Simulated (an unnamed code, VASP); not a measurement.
# Ge2MoN4 (MoGe2N4 monolayer) in two plane-wave programs, part 2 of 2

Aim: how closely do two programs agree when they are given the same cell, functional and k mesh? Of the first pair: The structure shown is the start of the unnamed-code relaxation below; VASP solves that cell, so the two are compared at the walk's first step.

VASP 6.6.1 and the unnamed code.

So far: The starting structure; the unnamed code: relaxation, PBE with D3(BJ).

### Step 3. VASP: single point, PBE with D3(BJ), start cell, pair 1

Level of this step: PBE with D3(BJ), no spin polarisation; plane waves and PAW (N, Ge_d, Mo_sv) (VASP).

The same cell, functional, mesh and smearing now go to VASP, with its own data sets.

Lines of VASP's logs that name or quote its potential files are left out.

File INCAR:

```
SYSTEM = Ge2MoN4
PREC = Accurate
ENCUT = 520
EDIFF = 1E-06
NELM = 120
ISMEAR = -1
SIGMA = 0.05
LREAL = .FALSE.
ALGO = Normal
GGA = PE
IVDW = 12
NBANDS = 38
LASPH = .TRUE.
LORBIT = 11
LWAVE = .FALSE.
LCHARG = .FALSE.
ISIF = 2
LDIPOL = .TRUE.
IDIPOL = 3
DIPOL = 0.5 0.5 0.5
LVHAR = .TRUE.
GGA_COMPAT = .FALSE.
EFERMI = MIDGAP
NELMDL = -8
KPAR = 2
```

File POSCAR:

```
Ge2MoN4
1.0
    3.0200000000      0.0000000000      0.0000000000
   -1.5100000000      2.6153970000      0.0000000000
    0.0000000000      0.0000000000     45.2090970000
N Ge Mo
4 2 1
Direct
    0.0000000000      0.0000000000      0.4213753594
    0.3333333333      0.6666666667      0.4750761445
    0.3333333333      0.6666666667      0.5249238333
    0.0000000000      0.0000000000      0.5786246184
    0.3333333333      0.6666666667      0.4343763712
    0.3333333333      0.6666666667      0.5656236066
    0.0000000000      0.0000000000      0.4999999889
```

File KPOINTS:

```
Automatic mesh
0
Gamma
12 12 1
0 0 0
```

The projector-augmented-wave data sets are N, Ge_d and Mo_sv (PBE family, release 64).

Command:

```
mpirun -np 2 vasp_std
```

Numbers of over 12 decimals in the logs are rounded to 6 here.

Output:

```text
[banner, memory and clock lines left out]
running    2 mpi-ranks, on    1 nodes
 distrk:  each k-point on    1 cores,    2 groups
 distr:  one band on    1 cores,    1 groups

 POSCAR found type information on POSCAR N GeMo
 POSCAR found :  3 types and       7 ions
 LDA part: xc-table for (Slater+PW92), standard interpolation
 POSCAR, INCAR and KPOINTS ok, starting setup
 FFT: planning ... GRIDC
 FFT: planning ... GRID_SOFT
 FFT: planning ... GRID
 WAVECAR not read
 entering main loop
       N       E                     dE             d eps       ncg     rms          rms(c)
DAV:   1     0.704291410190E+03    0.70429E+03   -0.31546E+04  1966   0.204E+03
DAV:   2     0.373473766825E+02   -0.66694E+03   -0.65147E+03  1880   0.565E+02
DAV:   3    -0.589544767260E+02   -0.96302E+02   -0.95508E+02  1928   0.185E+02
DAV:   4    -0.641808426311E+02   -0.52264E+01   -0.51966E+01  1952   0.536E+01
DAV:   5    -0.643305078899E+02   -0.14967E+00   -0.14934E+00  2138   0.802E+00
DAV:   6    -0.643337079575E+02   -0.32001E-02   -0.31984E-02  2234   0.105E+00
DAV:   7    -0.643337803688E+02   -0.72411E-04   -0.72400E-04  2196   0.132E-01
DAV:   8    -0.643337823929E+02   -0.20240E-05   -0.20243E-05  2142   0.217E-02    0.383E+01
DAV:   9    -0.550070429898E+02    0.93267E+01   -0.47964E+01  2084   0.541E+01    0.872E+00
DAV:  10    -0.547610660983E+02    0.24598E+00   -0.84194E+00  1644   0.163E+01    0.956E+00
DAV:  11    -0.545384452823E+02    0.22262E+00   -0.70195E-01  1678   0.724E+00    0.271E+00
DAV:  12    -0.545391472651E+02   -0.70198E-03   -0.15046E-01  1868   0.228E+00    0.618E-01
DAV:  13    -0.545371867865E+02    0.19605E-02   -0.17136E-02  1844   0.975E-01    0.315E-01
DAV:  14    -0.545371771632E+02    0.96232E-05   -0.40213E-03  1762   0.424E-01    0.115E-01
[...]
DAV:  19    -0.545373661073E+02   -0.13688E-03   -0.16238E-05  1548   0.126E-02    0.479E-03
DAV:  20    -0.545374487522E+02   -0.82645E-04   -0.36646E-06  1326   0.834E-03    0.198E-03
DAV:  21    -0.545374753806E+02   -0.26628E-04   -0.44575E-07  1234   0.386E-03    0.102E-03
DAV:  22    -0.545375132471E+02   -0.37866E-04   -0.15613E-06  1210   0.340E-03    0.635E-04
DAV:  23    -0.545375254908E+02   -0.12244E-04   -0.28790E-07  1156   0.188E-03    0.313E-04
DAV:  24    -0.545375312559E+02   -0.57651E-05   -0.17688E-07  1096   0.148E-03    0.185E-04
DAV:  25    -0.545375344501E+02   -0.31941E-05   -0.11462E-07  1162   0.132E-03    0.807E-05
DAV:  26    -0.545375352014E+02   -0.75134E-06   -0.18822E-08  1036   0.678E-04
   1 F= -.56272908E+02 E0= -.56272830E+02  d E =-.156162E-03
```

From OUTCAR (step 3):

```text
ion  position               nearest neighbor table
   1  0.000  0.000  0.421-   5 1.84   5 1.84   5 1.84
   2  0.333  0.667  0.475-   5 1.84   7 2.08   7 2.08   7 2.08
   3  0.333  0.667  0.525-   6 1.84   7 2.08   7 2.08   7 2.08
   4  0.000  0.000  0.579-   6 1.84   6 1.84   6 1.84
   5  0.333  0.667  0.434-   2 1.84   1 1.84   1 1.84   1 1.84
   6  0.333  0.667  0.566-   3 1.84   4 1.84   4 1.84   4 1.84
   7  0.000  0.000  0.500-   2 2.08   3 2.08   2 2.08   3 2.08   2 2.08   3 2.08

  LATTYP: Found a hexagonal cell.
 ALAT       =     3.0200000000
 C/A-ratio  =    14.9698996689

 Subroutine GETGRP returns: Found 12 space group operations
 (whereof 12 operations were pure point group operations)

The static configuration has the point symmetry D_3h.

 Found     19 irreducible k-points:

   k-points           NKPTS =     19   k-points in BZ     NKDIM =     19   number of bands    NBANDS=     38

   dimension x,y,z NGX =    24 NGY =   24 NGZ =  336
   dimension x,y,z NGXF=    48 NGYF=   48 NGZF=  672

   ENCUT  =  520.0 eV  38.22 Ry    6.18 a.u.   5.62  5.62 84.06*2*pi/ulx,y,z

   NELECT =      62.0000    total number of electrons

 k-points in reciprocal lattice and weights: Automatic mesh
   0.00000000  0.00000000  0.00000000       0.007
   0.08333333  0.00000000  0.00000000       0.042
   0.16666667  0.00000000  0.00000000       0.042
   0.25000000  0.00000000  0.00000000       0.042
   0.33333333  0.00000000  0.00000000       0.042
   0.41666667 -0.00000000  0.00000000       0.042
   0.50000000  0.00000000  0.00000000       0.021
   0.08333333  0.08333333  0.00000000       0.042
   0.16666667  0.08333333  0.00000000       0.083
[...]
0.33333333  0.25000000  0.00000000       0.083
   0.33333333  0.33333333  0.00000000       0.014

 dipolmoment           0.000000      0.000000      0.000021 electrons x Angstroem

 average (electrostatic) potential at core
       1 -71.6160       2 -71.5998       3 -71.5997       4 -71.6156       5 -82.5505
       6 -82.5501       7 -84.8621

 E-fermi :  -2.0757

 k-point     1 :       0.0000    0.0000    0.0000
  band No.  band energies     occupation
    ...
     27      -5.5536      2.00000
     28      -5.3367      2.00000
     29      -5.3367      2.00000
     30      -4.2302      2.00000
     31      -2.4400      1.99863
     32      -0.3251      0.00000
     33      -0.2309      0.00000
     34       0.1872      0.00000
     35       0.1872      0.00000
     36       0.6362      0.00000
    ...

 k-point     2 :       0.0833    0.0000    0.0000
  band No.  band energies     occupation
    ...
     27      -5.6945      2.00000
     28      -5.6449      2.00000
     29      -5.4604      2.00000
     30      -4.0934      2.00000
     31      -2.3699      1.99445
     32      -0.3655      0.00000
     33      -0.2629      0.00000
     34       0.3916      0.00000
     35       0.4662      0.00000
     36       0.5796      0.00000
    ...

 k-point     3 :       0.1667    0.0000    0.0000
  band No.  band energies     occupation
    ...
     27      -5.8021      2.00000
     28      -5.7823      2.00000
     29      -5.7784      2.00000
     30      -4.1291      2.00000
     31      -2.7335      2.00000
     32      -0.2573      0.00000
     33      -0.2079      0.00000
     34       0.4232      0.00000
     35       0.9068      0.00000
     36       1.2284      0.00000
    ...

 Edisp (eV)   -1.73537

  Total       0.09745     0.09745     9.98778     0.00000     0.00000     0.00000
  in kB       0.43723     0.43723    44.81353     0.00000     0.00000     0.00000
  external pressure =       15.23 kB  Pullay stress =        0.00 kB

  energy-cutoff  :      520.00
  volume of cell :      357.08
      direct lattice vectors                 reciprocal lattice vectors
     3.020000000  0.000000000  0.000000000     0.331125828  0.191175565  0.000000000
    -1.510000000  2.615397000  0.000000000     0.000000000  0.382351131  0.000000000
     0.000000000  0.000000000 45.209097000     0.000000000  0.000000000  0.022119442

 POSITION                                       TOTAL-FORCE (eV/Angst)
 -----------------------------------------------------------------------------------
      0.00000      0.00000     19.05000         0.000000     -0.000000     -0.445347
     -0.00000      1.74360     21.47776         0.000000     -0.000000     -1.516041
     -0.00000      1.74360     23.73133         0.000000     -0.000000      1.516041
      0.00000      0.00000     26.15910        -0.000000     -0.000000      0.445347
     -0.00000      1.74360     19.63776        -0.000000      0.000000     -0.586781
     -0.00000      1.74360     25.57133        -0.000000      0.000000      0.586781
      0.00000      0.00000     22.60455         0.000000      0.000000      0.000000
 -----------------------------------------------------------------------------------
    total drift:                                0.000001     -0.000003      0.005735

  FREE ENERGIE OF THE ION-ELECTRON SYSTEM (eV)
  ---------------------------------------------------
  free  energy   TOTEN  =       -56.2729078146 eV

  energy  without entropy=      -56.2727516527  energy(sigma->0) =      -56.27282973

 vacuum level on the upper side and lower side of the slab         2.953         2.952

 total charge
# of ion       s       p       d       tot
------------------------------------------
    1        1.241   2.553   0.000   3.794
    2        1.251   2.529   0.000   3.780
    3        1.251   2.529   0.000   3.780
    4        1.241   2.553   0.000   3.794
    5        1.027   1.389  10.367  12.782
    6        1.027   1.389  10.367  12.782
    7        2.317   6.278   3.919  12.514
--------------------------------------------------
tot          9.354  19.219  24.653  53.226

[... 3 further parts left out ...]
```

### Step 4. Differences

Known differences besides the potentials themselves: the unnamed code cuts the interaction across the vacuum, VASP repeats the sheet with a dipole correction (LDIPOL); the cutoff is 420 eV in the unnamed code and 520 eV in VASP. Total energies have different zeros and are not compared.

Forces (eV/Å; atoms numbered as in POSCAR):

```tsv
atom	unnamed code x, y, z	VASP x, y, z
N1	0.000, 0.000, -0.483	0.000, 0.000, -0.445
N2	0.000, 0.000, -1.458	0.000, 0.000, -1.516
N3	0.000, 0.000, 1.458	0.000, 0.000, 1.516
N4	0.000, 0.000, 0.483	0.000, 0.000, 0.445
Ge5	0.000, 0.000, -0.576	0.000, 0.000, -0.587
Ge6	0.000, 0.000, 0.576	0.000, 0.000, 0.587
Mo7	0.000, 0.000, 0.000	0.000, 0.000, 0.000
```

The forces differ by 22 meV/Å r.m.s., which is 4.1 % of the r.m.s. force of 0.520 eV/Å (both taken over all components). Where the cell holds vacuum, a pressure given here is an average over it and none of the material.

### Step 5. The unnamed code: relaxation, PBE with D3(BJ)

This run makes the geometry at which the two programs are then compared.

The structure compared here is the end of the unnamed-code relaxation.

This is the run of step 2 again, met here at its other cell.

### Step 6. VASP: single point, PBE with D3(BJ), relaxed cell, pair 2

The same cell, functional, mesh and smearing now go to VASP, with its own data sets.

INCAR is that of step 3.

File POSCAR:

```
Ge2MoN4
1.0
    2.9967832287      0.0000000000      0.0000000000
   -1.4983916144      2.5952904057      0.0000000000
    0.0000000000      0.0000000000     45.2090966810
N Ge Mo
4 2 1
Direct
    0.0000000000      0.0000000000      0.4175512025
    0.3333333333      0.6666666667      0.4731445848
    0.3333333333      0.6666666667      0.5268554152
    0.0000000000      0.0000000000      0.5824487975
    0.3333333333      0.6666666667      0.4316630804
    0.3333333333      0.6666666667      0.5683369196
    0.0000000000      0.0000000000      0.5000000000
```

KPOINTS is that of step 3.

Command:

```
mpirun -np 2 vasp_std
```

Output:

```text
[... set-up lines as in an earlier step ...]
 entering main loop
       N       E                     dE             d eps       ncg     rms          rms(c)
DAV:   1     0.719908352788E+03    0.71991E+03   -0.31170E+04  1920   0.205E+03
DAV:   2     0.423279256965E+02   -0.67758E+03   -0.65600E+03  1830   0.572E+02
DAV:   3    -0.583372287340E+02   -0.10067E+03   -0.99672E+02  1914   0.188E+02
DAV:   4    -0.641132472359E+02   -0.57760E+01   -0.57326E+01  1944   0.552E+01
[...]
DAV:  25    -0.548336878941E+02   -0.20253E-05   -0.51348E-08  1086   0.103E-03    0.140E-04
DAV:  26    -0.548336903344E+02   -0.24403E-05   -0.77126E-08  1122   0.960E-04    0.130E-04
DAV:  27    -0.548336907856E+02   -0.45113E-06   -0.10984E-08   944   0.596E-04
   1 F= -.56543552E+02 E0= -.56543552E+02  d E =-.297222E-06
```

Parts of OUTCAR (step 6):

```text
 Edisp (eV)   -1.70986

  Total      -0.08740    -0.08740    -0.11865     0.00000     0.00000    -0.00000
  in kB      -0.39826    -0.39826    -0.54063     0.00000     0.00000    -0.00000
  external pressure =       -0.45 kB  Pullay stress =        0.00 kB

 POSITION                                       TOTAL-FORCE (eV/Angst)
 -----------------------------------------------------------------------------------
      0.00000      0.00000     18.87711         0.000000     -0.000000      0.041046
     -0.00000      1.73019     21.39044         0.000000      0.000000     -0.047121
     -0.00000      1.73019     23.81866        -0.000000      0.000000      0.047121
      0.00000      0.00000     26.33198        -0.000000     -0.000000     -0.041046
     -0.00000      1.73019     19.51510        -0.000000     -0.000000     -0.022262
     -0.00000      1.73019     25.69400        -0.000000      0.000000      0.022262
      0.00000      0.00000     22.60455         0.000000     -0.000000     -0.000000
 -----------------------------------------------------------------------------------
    total drift:                                0.000001     -0.000001     -0.000000

  FREE ENERGIE OF THE ION-ELECTRON SYSTEM (eV)
  ---------------------------------------------------
  free  energy   TOTEN  =       -56.5435519725 eV

  energy  without entropy=      -56.5435516753  energy(sigma->0) =      -56.54355182

[... 1 part as in an earlier step ...]

[... 2 further parts left out ...]
[key lines of the parts left out:]
E-fermi :  -2.0260
```

### Step 7. Differences

Compared:

```tsv
quantity	unnamed code	VASP	difference
gap on the k mesh (eV)	1.232	1.234	-0.002
```

Forces (eV/Å; atoms numbered as in POSCAR):

```tsv
atom	unnamed code x, y, z	VASP x, y, z
N1	0.000, 0.000, 0.000	0.000, 0.000, 0.041
N2	0.000, 0.000, 0.000	0.000, 0.000, -0.047
N3	0.000, 0.000, 0.000	0.000, 0.000, 0.047
N4	0.000, 0.000, 0.000	0.000, 0.000, -0.041
Ge5	0.000, 0.000, 0.000	0.000, 0.000, -0.022
Ge6	0.000, 0.000, 0.000	0.000, 0.000, 0.022
Mo7	0.000, 0.000, 0.000	0.000, 0.000, 0.000
```

The forces differ by 20 meV/Å r.m.s., where the r.m.s. force is 0.000 eV/Å in the unnamed code and 0.020 eV/Å in VASP: the atoms lie near their places of rest in the unnamed code, so a percentage would say little (all taken over all components). A gap on the mesh is an upper bound, since the band edges may lie between its points. Where the cell holds vacuum, a pressure given here is an average over it and none of the material.

### Step 8. Outcome

| Quantity | Value |
| --- | --- |
| r.m.s. force difference (single point, PBE with D3(BJ), start cell, pair 1) | 4.1 % of the r.m.s. force |
| r.m.s. force difference (single point, PBE with D3(BJ), relaxed cell, pair 2) | 20 meV/Å |

In words: The r.m.s. force difference is 20 meV/Å (single point, PBE with D3(BJ), relaxed cell, pair 2), beyond the 12 meV/Å picked in this series as the mark of a large difference. What causes the difference of the single point, PBE with D3(BJ), start cell, pair 1 pair stays open here. What causes the difference of the single point, PBE with D3(BJ), relaxed cell, pair 2 pair stays open here. How closely two codes agree says nothing of how well the functional describes the real material.

[Lines on the potential files, build, host, timing and source positions are cut from VASP's logs without a mark.]

[Logs are printed without paths, hosts, clocks, repeated set-up lines and the standing remarks that a program may print on its own settings, such as how far it seeks lower states.]

[Hosts, paths, dates, database ids (printed as entryN), source tags and the programs' standing remarks are cut or masked in the printed files.]

[VASP runs that did not converge can be left out without a line of their own.]
